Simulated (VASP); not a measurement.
VASP runs on CdSe (space group F-43m) share one base input (PBE GGA, plane waves, VASP's PBE PAW potentials (set 64)) and change the settings named in each case.

File POSCAR:
```
CdSe
1
    0.0000000000     3.0420240000     3.0420240000
    3.0420240000     0.0000000000     3.0420240000
    3.0420240000     3.0420240000     0.0000000000
Cd Se
1 1
Direct
  0.0000000000   0.0000000000   0.0000000000
  0.7500000000   0.7500000000   0.7500000000
```

### INCAR
```
NELM  =  100   # most electronic steps
LCHARG  =  F
SIGMA  =  0.01
LWAVE  =  F
ISMEAR  =  0   # Gaussian
LASPH  =  T
LREAL  =  F   # projection in real space or not
ALGO  =  Normal
EDIFF  =  1E-6   # SCF stop (eV)
LMAXMIX  =  4
PREC  =  Accurate
ENCUT  =  300
ISIF  =  2   # forces and stress, cell fixed
GGA  =  PE   # PBE
SYSTEM  =  CdSe
```

File KPOINTS:
```
Automatic mesh
0
Gamma
6 6 6
0 0 0
```

POTCAR, in this order: Cd Se (PBE.64 set). Program: vasp_std.

```
change                                                                                                              E(σ→0) (eV/atom)  pressure (GPa)  gap on the mesh (eV)
------------------------------------------------------------------------------------------------------------------  ----------------  --------------  --------------------
base run                                                                                                                     -2.7298            3.11                  0.60
GGA = PS                                                                                                                     -3.0854            0.27                  0.47
GGA_COMPAT = .FALSE., LNONCOLLINEAR = .TRUE., LSORBIT = .TRUE., MAGMOM = 0.0 0.0 0.0 0.0 0.0 0.0, program vasp_ncl           -2.7538            3.06                  0.48
KPOINTS 5×5×5 Γ-centred mesh                                                                                                 -2.7251            3.15                  0.59
```
 Energies of different potentials or functionals have different zeros. At this cut-off the stress carries a Pulay error, which pulls relaxed volumes low.

The structure comes from a computed database's CdSe entry; how it stands against other phases isn't given here. The cell was not relaxed at this level, and it may have been scaled.
